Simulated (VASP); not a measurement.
# SrLaF5 (P1) in VASP: single point with PBEsol

Aim: the single point of SrLaF5 with PBEsol.

Everything below comes from runs of VASP 6.6.1. Logs are shortened: lines on timing, memory, paths and dates and some standing lists are left out, and cuts for length are marked.

**1. The cell of the first run**

The typed cell holds 7 atoms: a = 4.056 Å, b = 4.023 Å, c = 6.134 Å, α = 90.01°, β = 89.99°, γ = 90.04°.

**2. Single point, PBEsol**

The input, INCAR:

```
ALGO = Normal
EDIFF = 1E-6
ENCUT = 520
GGA = PS
ISIF = 2
ISMEAR = -1
LASPH = True
LCHARG = False
LREAL = False
LWAVE = False
NBANDS = 37
NELM = 80
PREC = Accurate
SIGMA = 0.05
```

The input, KPOINTS:

```
k-points
0
Gamma
  4 4 4
```

The input, POSCAR:

```
SrLaF5
1.0
    4.0557369745     -0.0013637665      0.0002980640
   -0.0016102311      4.0233563379     -0.0004240297
    0.0004821106     -0.0002783654      6.1343504977
Sr La F
1 1 5
Direct
    0.4485879337      0.5073206621     -0.0036848198
    0.0064240983      0.0068995806      0.4963182711
   -0.0016698963      0.5068646041      0.2844126641
   -0.0017531287      0.5069011649      0.7082989505
    0.5106760137      0.0068399458      0.2852235548
    0.5106255525      0.0069038389      0.7074504288
    0.0444889293      0.0067790392     -0.0036067582
```

Potentials or basis: VASP PAW PBE potentials, release 64 (Sr_sv, La, F).

The run is started by

```
$ cat potpaw_PBE.64/Sr_sv/POTCAR potpaw_PBE.64/La/POTCAR potpaw_PBE.64/F/POTCAR > POTCAR
$ mpirun -np 1 vasp_std > vasp.out
```

OUTCAR:

```text
EDIFF = 1E-6
   ENCUT = 520
   GGA = PS
   ISIF = 2
   ISMEAR = -1
   LASPH = True
   LREAL = False
   NELM = 80
   PREC = Accurate

 ion  position               nearest neighbor table
   1  0.449  0.507  0.996-   3 2.54   4 2.54   7 2.59   7 2.60   5 2.69   6 2.69   6 2.69   5 2.69
                             4 2.84   3 2.85   7 3.14   7 3.15   2 4.08   2 4.08   2 4.08   2 4.08
   2  0.006  0.007  0.496-   6 2.39   5 2.39   3 2.40   3 2.40   4 2.40   4 2.40   5 2.42   6 2.42
                             1 4.08   1 4.08   1 4.08   1 4.08   1 4.31   1 4.31   1 4.31   1 4.31
   3  0.998  0.507  0.284-   2 2.40   2 2.40   1 2.54   1 2.85
   4  0.998  0.507  0.708-   2 2.40   2 2.40   1 2.54   1 2.84
   5  0.511  0.007  0.285-   2 2.39   2 2.42   1 2.69   1 2.69
   6  0.511  0.007  0.707-   2 2.39   2 2.42   1 2.69   1 2.69
   7  0.044  0.007  0.996-   1 2.59   1 2.60   1 3.14   1 3.15

  LATTYP: Found a triclinic cell.
 ALAT       =     5.7149312145
 B/A-ratio  =     0.7040078929
 C/A-ratio  =     1.0733900886
 COS(alpha) =     0.0001508016
 COS(beta)  =     0.0002141063
 COS(gamma) =     0.7045305568

  Lattice vectors:

 A1 = (  -4.0573472056,   4.0247201044,  -0.0007220937)
 A2 = (  -0.0016102311,   4.0233563379,  -0.0004240297)
 A3 = (  -0.0004821106,   0.0002783654,  -6.1343504977)

Analysis of symmetry for initial positions (statically):
=====================================================================
 Subroutine PRICEL returns:
 Original cell was already a primitive cell.

 Routine SETGRP: Setting up the symmetry group for a
 triclinic supercell.

 Subroutine GETGRP returns: Found  1 space group operations
 (whereof  1 operations were pure point group operations)
 out of a pool of  2 trial point group operations.

The static configuration has the point symmetry C_1 .

Analysis of symmetry for dynamics (positions and initial velocities):
=====================================================================
 Subroutine PRICEL returns:
 Original cell was already a primitive cell.

 Routine SETGRP: Setting up the symmetry group for a
 triclinic supercell.

 Subroutine GETGRP returns: Found  1 space group operations
 (whereof  1 operations were pure point group operations)
 out of a pool of  2 trial point group operations.

The dynamic configuration has the point symmetry C_1 .

 Subroutine INISYM returns: Found  1 space group operations
 (whereof  1 operations are pure point group operations),
 and found     1 'primitive' translations

----------------------------------------------------------------------------------------

                                     Primitive cell

  volume of cell :     100.0983

  direct lattice vectors                    reciprocal lattice vectors
     4.055736975 -0.001363766  0.000298064     0.246564347  0.000098678 -0.000019373
    -0.001610231  4.023356338 -0.000424030     0.000083575  0.248548738  0.000011272
     0.000482111 -0.000278365  6.134350498    -0.000011975  0.000017176  0.163016445

  length of vectors
     4.055737215  4.023356682  6.134350523     0.246564368  0.248548752  0.163016446

  position of ions in fractional coordinates (direct lattice)
     0.448587934  0.507320662  0.996315180
     0.006424098  0.006899581  0.496318271
     0.998330104  0.506864604  0.284412664
     0.998246871  0.506901165  0.708298951
     0.510676014  0.006839946  0.285223555
     0.510625553  0.006903839  0.707450429
     0.044488929  0.006779039  0.996393242

  ion indices of the primitive-cell ions
   primitive index   ion index
                 1           1
                 2           2
                 3           3
                 4           4
                 5           5
                 6           6
                 7           7

----------------------------------------------------------------------------------------

 KPOINTS: k-points

Automatic generation of k-mesh.
 Grid dimensions read from file:
 generate k-points for:    4    4    4

 Generating k-lattice:

  Cartesian coordinates                     Fractional coordinates (reciprocal lattice)
     0.061641087  0.000024670 -0.000004843     0.250000000 -0.000000000  0.000000000
     0.000020894  0.062137184  0.000002818    -0.000000000  0.250000000  0.000000000
    -0.000002994  0.000004294  0.040754111     0.000000000  0.000000000  0.250000000

  Length of vectors
     0.061641092  0.062137188  0.040754112

  Shift w.r.t. Gamma in fractional coordinates (k-lattice)
     0.000000000  0.000000000  0.000000000

 Subroutine IBZKPT returns following result:
 ===========================================

 Found     36 irreducible k-points:

 Following reciprocal coordinates:
            Coordinates               Weight
  0.000000  0.000000  0.000000      1.000000
  0.250000 -0.000000  0.000000      2.000000
  0.500000 -0.000000  0.000000      1.000000
  0.000000  0.250000  0.000000      2.000000
  0.250000  0.250000  0.000000      2.000000
  0.500000  0.250000  0.000000      2.000000
[... 16 lines left out ...]
 -0.000000 -0.250000  0.250000      2.000000
  0.250000 -0.250000  0.250000      2.000000
 [... further k-points ...]
   k-points           NKPTS =     36   k-points in BZ     NKDIM =     36   number of bands    NBANDS=     37
   number of dos      NEDOS =    301   number of ions     NIONS =      7
   total plane-waves  NPLWV =  43200
   dimension x,y,z NGX =    30 NGY =   30 NGZ =   48
   dimension x,y,z NGXF=    60 NGYF=   60 NGZF=   96
   ions per type =               1   1   5
   NGX,Y,Z   is equivalent  to a cutoff of  12.30, 12.40, 13.01 a.u.
   NGXF,Y,Z  is equivalent  to a cutoff of  24.59, 24.79, 26.02 a.u.
 SYSTEM =  unknown system
   PREC   = accura    normal or accurate (medium, high low for compatibility)
   ISTART =      0    job   : 0-new  1-cont  2-samecut
   ICHARG =      2    charge: 1-file 2-atom 10-const
   ISPIN  =      1    spin polarized calculation?
   LNONCOLLINEAR =      F non collinear calculations
   LSORBIT =      F    spin-orbit coupling
   LASPH  =      T    aspherical Exc in radial PAW
   ENCUT  =  520.0 eV  38.22 Ry    6.18 a.u.   7.54  7.48 11.41*2*pi/ulx,y,z
   NELM   =     80;   NELMIN=  2; NELMDL= -5     # of ELM steps
   EDIFF  = 0.1E-05   stopping-criterion for ELM
   LREAL  =      F    real-space projection
[... 7 lines left out ...]
   TEBEG  =    0.0;   TEEND  =   0.0 temperature during run
   PSTRESS=    0.0 pullay stress
   NELECT =      56.0000    total number of electrons
   NUPDOWN=      -1.0000    fix difference up-down
   EMIN   =  10.00;   EMAX   =-10.00  energy-range for DOS
   EFERMI =   0.00;   METHOD = LEGACY
   ISMEAR =    -1;   SIGMA  =   0.05  broadening in eV -4-tet -1-fermi 0-gaus
   EFERMI_NEDOS =   21; number of points for ismear=-14 and -15
   IALGO  =     38    algorithm
   IMIX   =      4    mixing-type and parameters
     AMIX     =   0.40;   BMIX     =  1.00
     AMIX_MAG =   1.60;   BMIX_MAG =  1.00
  volume/ion in A,a.u.               =      14.30        96.50
  Fermi-wavevector in a.u.,A,eV,Ry     =   1.348948  2.549142 24.757990  1.819661
  Thomas-Fermi vector in A             =   2.476575
   LORBIT       =      0    0 simple, 1 ext, 2 COOP (PROOUT), +10 PAW based schemes
   GGA     = PS    functional components
   LHFCALC =     F    Hartree Fock is set to
   AEXX    =    0.0000 exact exchange contribution
   IVDW    =     0    specifies the selected vdW correction
   LEPSILON=     F    determine dielectric tensor
   LRPA    =     F    only Hartree local field effects (RPA)
 non-spin polarized calculation
  energy-cutoff  :      520.00
  volume of cell :      100.10
 maximum number of plane-waves:      2712
   NGX = 15   NGY = 15   NGZ = 23

 number of electron      56.0000034 magnetization

 Free energy of the ion-electron system (eV)
  ---------------------------------------------------
  ext. energy  EPLUGINS =         0.00000000
  ---------------------------------------------------
  free energy    TOTEN  =       -44.93819512 eV

  energy without entropy =      -44.93819512  energy(sigma->0) =      -44.93819512

 E-fermi :   2.8662     XC(G=0): -10.2576

 val. band max:        1.7101845709   @ k =   0.0000   0.0000   0.0000
 cond. band min:       7.3325350177   @ k =   0.5000  -0.0000   0.0000
 fundamental gap:      5.6223504468
 Fermi energy:         2.8662341069

 k-point     1 :       0.0000    0.0000    0.0000
  band No.  band energies     occupation
      1     -29.8702      2.00000
      2     -27.6350      2.00000
      3     -19.6813      2.00000
      4     -19.3159      2.00000
      5     -19.2107      2.00000
      6     -18.9659      2.00000
[... 29 lines left out ...]
     36       7.8908      0.00000
     37       8.9822      0.00000

 k-point     2 :       0.2500   -0.0000    0.0000
  band No.  band energies     occupation
      1     -29.8623      2.00000
      2     -27.5891      2.00000
      3     -19.5679      2.00000
      4     -19.4484      2.00000
      5     -19.3332      2.00000
      6     -19.0364      2.00000
[... 29 lines left out ...]
     36       8.2940      0.00000
     37       8.9609      0.00000

 k-point     3 :       0.5000   -0.0000    0.0000
  band No.  band energies     occupation
      1     -29.8544      2.00000
      2     -27.5419      2.00000
      3     -19.6733      2.00000
      4     -19.3879      2.00000
      5     -19.3536      2.00000
      6     -19.1725      2.00000
[... 29 lines left out ...]
     36       8.9124      0.00000
     37       8.9431      0.00000
[... 761 lines left out ...]
 k-point    23 :      -0.0000   -0.2500    0.2500
  band No.  band energies     occupation
      1     -29.8606      2.00000
      2     -27.5849      2.00000
      3     -19.5770      2.00000
      4     -19.5457      2.00000
      5     -19.2190      2.00000
      6     -19.0578      2.00000
[... 29 lines left out ...]
     36       8.5058      0.00000
     37       8.9427      0.00000

 k-point    24 :       0.2500   -0.2500    0.2500
  band No.  band energies     occupation
      1     -29.8534      2.00000
      2     -27.5380      2.00000
      3     -19.5724      2.00000
      4     -19.4713      2.00000
      5     -19.4537      2.00000
      6     -19.0961      2.00000
[... 29 lines left out ...]
     36       8.4632      0.00000
     37       9.1569      0.00000

 [... further k-points ...]

------------------------ aborting loop because EDIFF is reached ----------------------------------------

  FORCE on cell =-STRESS in cart. coord.  units (eV):
  Direction    XX          YY          ZZ          XY          YZ          ZX
  --------------------------------------------------------------------------------------
  -------------------------------------------------------------------------------------
  Total       -0.0640113     -0.0809464     -0.0911717      0.0078065      0.0047537     -0.0036404
  in kB       -1.0245666     -1.2956306     -1.4592977      0.1249509      0.0760875     -0.0582688
  external PRESSURE =      -1.2598316 kB  Pullay stress =       0.0000000 kB

 VOLUME and BASIS-vectors are now :
 -----------------------------------------------------------------------------
  energy-cutoff  :      520.00
  volume of cell :      100.10
      direct lattice vectors                 reciprocal lattice vectors
     4.055736975 -0.001363766  0.000298064     0.246564347  0.000098678 -0.000019373
    -0.001610231  4.023356338 -0.000424030     0.000083575  0.248548738  0.000011272
     0.000482111 -0.000278365  6.134350498    -0.000011975  0.000017176  0.163016445

 POSITION                                       TOTAL-FORCE (eV/Angst)
 -----------------------------------------------------------------------------------
      1.81902      2.04024      6.11167         0.042926     -0.000676      0.000082
      0.02628      0.02761      3.04459        -0.002480     -0.000098      0.000064
      4.04829      2.03786      1.74477        -0.010170     -0.000003      0.022399
      4.04815      2.03789      4.34504        -0.009964      0.000232     -0.022951
      2.07129      0.02674      1.74981         0.000822      0.000290      0.018554
      2.07129      0.02688      4.33990         0.001274      0.000070     -0.018350
      0.18090      0.02694      6.11224        -0.022407      0.000185      0.000201
 -----------------------------------------------------------------------------------
    total drift:                               -0.000903      0.001976     -0.000818

  FREE ENERGIE OF THE ION-ELECTRON SYSTEM (eV)
  ---------------------------------------------------
  free  energy   TOTEN  =       -44.9381951153 eV

  energy  without entropy=      -44.9381951153  energy(sigma->0) =      -44.93819512
```

Run time: 7.7 min. Hardware: 1 thread of Intel Xeon 8259CL, shared host; peak memory 0.29 GiB.

What came out:

* Free energy: -44.9382 eV
* Pressure: -0.1 GPa
* Largest force: 0.043 eV/Å
* Band gap on the k mesh: 5.62 eV (least direct gap 5.70 eV)

Forces in eV/Å, atoms in the order of the input:
```
Sr   0.043 -0.001  0.000
La  -0.002  0.000  0.000
F   -0.010  0.000  0.022
F   -0.010  0.000 -0.023
F    0.001  0.000  0.019
F    0.001  0.000 -0.018
F   -0.022  0.000  0.000
```

Caveat: the PAW data sets were made with another functional, which shifts forces and pressure a little; spin-orbit coupling is left out, which moves the levels of the heavy elements.
